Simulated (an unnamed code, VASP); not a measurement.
# Cross-check of AlN between VASP and the unnamed code, part 2 of 2

Aim: how closely do two programs agree when they are given the same cell, functional and k mesh? Of the first pair: The structure shown is the start of the unnamed-code relaxation below; VASP solves that cell, so the two are compared at the walk's first step.

VASP 6.6.1 and the unnamed code.

So far: The structure; the unnamed code: relaxation, PBEsol; VASP: single point, PBEsol, start cell, pair 1.

## 3. VASP: single point, PBEsol, start cell, pair 1 (continued)

Level of this step: PBEsol; plane waves and PAW (Al, N) (VASP).

Numbers of over 12 decimals in the logs are rounded to 6 here.

Parts of OUTCAR (step 3):

```text
ion  position               nearest neighbor table
   1  0.333  0.667  0.000-   3 1.90   4 1.92   4 1.92   4 1.92   2 3.09   2 3.09   2 3.09   2 3.09
                             2 3.09   2 3.09
   2  0.667  0.333  0.500-   4 1.90   3 1.92   3 1.92   3 1.92   1 3.09   1 3.09   1 3.09   1 3.09
                             1 3.09   1 3.09
   3  0.333  0.667  0.382-   1 1.90   2 1.92   2 1.92   2 1.92
   4  0.667  0.333  0.882-   2 1.90   1 1.92   1 1.92   1 1.92

  LATTYP: Found a hexagonal cell.
 ALAT       =     3.1750000000
 C/A-ratio  =     1.5651902362

 Subroutine GETGRP returns: Found 12 space group operations
 (whereof  6 operations were pure point group operations)

The static configuration has the point symmetry C_3v.
 The point group associated with its full space group is C_6v.

 Found     40 irreducible k-points:

   k-points           NKPTS =     40   k-points in BZ     NKDIM =     40   number of bands    NBANDS=     14

   dimension x,y,z NGX =    24 NGY =   24 NGZ =   40
   dimension x,y,z NGXF=    48 NGYF=   48 NGZF=   80

   ENCUT  =  520.0 eV  38.22 Ry    6.18 a.u.   5.90  5.90  9.24*2*pi/ulx,y,z

   NELECT =      16.0000    total number of electrons

 k-points in reciprocal lattice and weights: Automatic mesh
   0.00000000  0.00000000  0.00000000       0.003
   0.12500000 -0.00000000  0.00000000       0.016
   0.25000000 -0.00000000  0.00000000       0.016
   0.37500000  0.00000000  0.00000000       0.016
   0.50000000 -0.00000000  0.00000000       0.008
   0.12500000  0.12500000  0.00000000       0.016
   0.25000000  0.12500000  0.00000000       0.031
   0.37500000  0.12500000  0.00000000       0.031
   0.25000000  0.25000000  0.00000000       0.016
[...]
0.25000000  0.25000000  0.50000000       0.016
   0.37500000  0.25000000  0.50000000       0.016

 average (electrostatic) potential at core
       1 -71.8870       2 -71.8870       3 -60.4167       4 -60.4167

 E-fermi :   7.6464

 k-point     1 :       0.0000    0.0000    0.0000
  band No.  band energies     occupation
    ...
      4       4.7649      2.00000
      5       4.7649      2.00000
      6       5.4741      2.00000
      7       5.4741      2.00000
      8       5.7743      2.00000
      9       9.5186      0.00000
     10      11.7453      0.00000
     11      16.0229      0.00000
     12      16.2701      0.00000
     13      16.2701      0.00000
    ...

 k-point     2 :       0.1250   -0.0000    0.0000
  band No.  band energies     occupation
    ...
      4       3.9180      2.00000
      5       4.5265      2.00000
      6       4.6514      2.00000
      7       5.4435      2.00000
      8       5.6734      2.00000
      9      10.3769      0.00000
     10      12.4736      0.00000
     11      15.1766      0.00000
     12      15.3150      0.00000
     13      16.8055      0.00000
    ...

 k-point     3 :       0.2500   -0.0000    0.0000
  band No.  band energies     occupation
    ...
      4       2.2578      2.00000
      5       3.2763      2.00000
      6       4.0700      2.00000
      7       5.2956      2.00000
      8       5.2972      2.00000
      9      11.5520      0.00000
     10      12.8566      0.00000
     11      13.5541      0.00000
     12      15.1578      0.00000
     13      16.9058      0.00000
    ...

  Total       -2.6540008     -2.6540014     -0.3417175      0.0000000      0.0000000      0.0000000
  in kB      -98.0127603    -98.0127848    -12.6196922      0.0000000      0.0000000      0.0000000
  external PRESSURE =     -69.5484124 kB  Pullay stress =       0.0000000 kB

  energy-cutoff  :      520.00
  volume of cell :       43.38
      direct lattice vectors                 reciprocal lattice vectors
     3.175000000  0.000000000  0.000000000     0.314960630  0.181842582  0.000000000
    -1.587500000  2.749631000  0.000000000     0.000000000  0.363685164  0.000000000
     0.000000000  0.000000000  4.969479000     0.000000000  0.000000000  0.201228338

 POSITION                                       TOTAL-FORCE (eV/Angst)
 -----------------------------------------------------------------------------------
     -0.00000      1.83309      0.00000        -0.000000      0.000000     -0.227987
      1.58750      0.91654      2.48474        -0.000000      0.000000     -0.227987
     -0.00000      1.83309      1.89834         0.000000      0.000000      0.227987
      1.58750      0.91654      4.38308        -0.000000      0.000000      0.227987
 -----------------------------------------------------------------------------------
    total drift:                                0.000732     -0.000018     -0.000554

  FREE ENERGIE OF THE ION-ELECTRON SYSTEM (eV)
  ---------------------------------------------------
  free  energy   TOTEN  =       -31.2611861744 eV

  energy  without entropy=      -31.2611861744  energy(sigma->0) =      -31.26118617

 total charge
# of ion       s       p       d       tot
------------------------------------------
    1        0.363   0.422   0.000   0.785
    2        0.363   0.422   0.000   0.785
    3        1.215   2.597   0.000   3.813
    4        1.215   2.597   0.000   3.813
--------------------------------------------------
tot          3.156   6.039   0.000   9.195

[... 3 further parts left out ...]
```

The run ends at a pressure of -6.95 GPa, with forces up to 0.23 eV/Å.

## 4. Side by side

Known differences besides the potentials themselves: fixed occupations in the unnamed code, narrow Gaussian smearing in VASP; the cutoff is 420 eV in the unnamed code and 520 eV in VASP; the unnamed code makes its cores anew for this functional, VASP keeps those of its PBE data sets. Total energies have different zeros and are not compared.

Forces (eV/Å; atoms numbered as in POSCAR):

| atom | unnamed code x, y, z | VASP x, y, z |
| --- | --- | --- |
| Al1 | 0.000, 0.000, -0.224 | 0.000, 0.000, -0.228 |
| Al2 | 0.000, 0.000, -0.224 | 0.000, 0.000, -0.228 |
| N3 | 0.000, 0.000, 0.223 | 0.000, 0.000, 0.228 |
| N4 | 0.000, 0.000, 0.223 | 0.000, 0.000, 0.228 |

The forces differ by 2.6 meV/Å r.m.s., which is 2.0 % of the r.m.s. force of 0.132 eV/Å (both taken over all components).

## 5. The unnamed code: relaxation, PBEsol

This run makes the geometry at which the two programs are then compared. The cell compared in this pair holds 42.96 Å³, against 43.38 Å³ for the pair before.

The structure compared here is the end of the unnamed-code relaxation.

This is the run of step 2 again, met here at its other cell.

## 6. VASP: single point, PBEsol, cell relaxed in part, pair 2

The same cell, functional and mesh now go to VASP, with its own data sets.

Input file INCAR:

```
SYSTEM = AlN
PREC = Accurate
ENCUT = 600
EDIFF = 1E-06
NELM = 120
ISMEAR = 0
SIGMA = 0.01
LREAL = .FALSE.
ALGO = Normal
GGA = PS
NBANDS = 14
LORBIT = 11
LWAVE = .FALSE.
LCHARG = .FALSE.
ISIF = 2
LASPH = .TRUE.
GGA_COMPAT = .FALSE.
EFERMI = MIDGAP
```

Input file POSCAR:

```
AlN
1.0
    3.1750000000      0.0000000000      0.0000000000
   -1.5875000000      2.7496306570      0.0000000000
    0.0000000000      0.0000000000      4.9207065885
Al N
2 2
Direct
    0.3333333334      0.6666666668      0.9970043520
    0.6666666668      0.3333333334      0.4970043520
    0.3333333334      0.6666666668      0.3849956480
    0.6666666668      0.3333333334      0.8849956480
```

Input file KPOINTS:

```
Automatic mesh
0
Gamma
8 8 6
0 0 0
```

PAW data sets: Al and N (PBE family, release 64).

On the command line:

```bash
> mpirun -np 1 vasp_std
```

The program printed:

```text
[banner, memory and clock lines left out]
running    1 mpi-ranks, on    1 nodes
[...]
[... a notice as in an earlier step ...]

 LDA part: xc-table for (Slater+PW92), standard interpolation
 POSCAR, INCAR and KPOINTS ok, starting setup
[...]
entering main loop
       N       E                     dE             d eps       ncg     rms          rms(c)
DAV:   1     0.500260505942E+02    0.50026E+02   -0.80273E+03  1120   0.115E+03
DAV:   2    -0.311719667694E+02   -0.81198E+02   -0.73989E+02  1524   0.220E+02
DAV:   3    -0.355780407471E+02   -0.44061E+01   -0.43838E+01  1522   0.555E+01
DAV:   4    -0.356120886626E+02   -0.34048E-01   -0.34043E-01  1270   0.528E+00
[...]
DAV:  11    -0.312725433896E+02    0.11056E-03   -0.21196E-04  1480   0.118E-01    0.370E-02
DAV:  12    -0.312725423833E+02    0.10063E-05   -0.80803E-06  1390   0.251E-02    0.834E-03
DAV:  13    -0.312725418692E+02    0.51415E-06   -0.42151E-06  1462   0.166E-02
   1 F= -.31272542E+02 E0= -.31272542E+02  d E =0.000000E+00
```

Parts of OUTCAR (step 6):

```text
  Total       -2.2406992     -2.2406992     -0.0318856      0.0000000      0.0000000      0.0000000
  in kB      -83.5696504    -83.5696504     -1.1892113      0.0000000      0.0000000      0.0000000
  external PRESSURE =     -56.1095040 kB  Pullay stress =       0.0000000 kB

 POSITION                                       TOTAL-FORCE (eV/Angst)
 -----------------------------------------------------------------------------------
      0.00000      1.83309      4.90597        -0.000000      0.000000     -0.003423
      1.58750      0.91654      2.44561         0.000000      0.000000     -0.003423
      0.00000      1.83309      1.89445        -0.000000     -0.000000      0.003423
      1.58750      0.91654      4.35480         0.000000      0.000000      0.003423
 -----------------------------------------------------------------------------------
    total drift:                               -0.000000     -0.000000     -0.000639

  FREE ENERGIE OF THE ION-ELECTRON SYSTEM (eV)
  ---------------------------------------------------
  free  energy   TOTEN  =       -31.2725418692 eV

  energy  without entropy=      -31.2725418692  energy(sigma->0) =      -31.27254187

[... 1 part as in an earlier step ...]

[... 2 further parts left out ...]
[key lines of the parts left out:]
E-fermi :   7.8461
```

The run ends at a pressure of -5.61 GPa, with forces up to 0.0034 eV/Å.

## 7. Side by side

What differs besides the data sets and the points named for the pairs above, as far as they apply: the cutoff is 420 eV in the unnamed code and 600 eV in VASP; the unnamed code's pressure holds a Pulay correction, VASP's none. Total energies have different zeros and are not compared.

Compared:

```csv
quantity,unnamed code,VASP,difference
pressure (GPa),-5.43,-5.61,+0.18
gap on the k mesh (eV),3.697,3.711,-0.014
```

The largest component of a force difference here is 3 meV/Å. A gap on the mesh is an upper bound, since the band edges may lie between its points.

## 8. Results

```yaml
r_m_s_force_difference_single_point_pbesol_start_cell_pair_1: 2.6 meV/Å
difference_in_gap_on_the_k_mesh_single_point_pbesol_cell_relaxed_in_part_pair_2: -0.014 eV
```

**Reading.** The r.m.s. force difference is 2.6 meV/Å (single point, PBEsol, start cell, pair 1), within the 12 meV/Å picked in this series as the mark of a large difference. How closely two codes agree says nothing of how well the functional describes the real material.

[Lines on the potential files, build, host, timing and source positions are cut from VASP's logs without a mark.]

[Logs are printed without paths, hosts, clocks, repeated set-up lines and the standing remarks that a program may print on its own settings, such as how far it seeks lower states.]

[Hosts, paths, dates, database ids (printed as entryN), source tags and the programs' standing remarks are cut or masked in the printed files.]

[VASP runs that did not converge can be left out without a line of their own.]
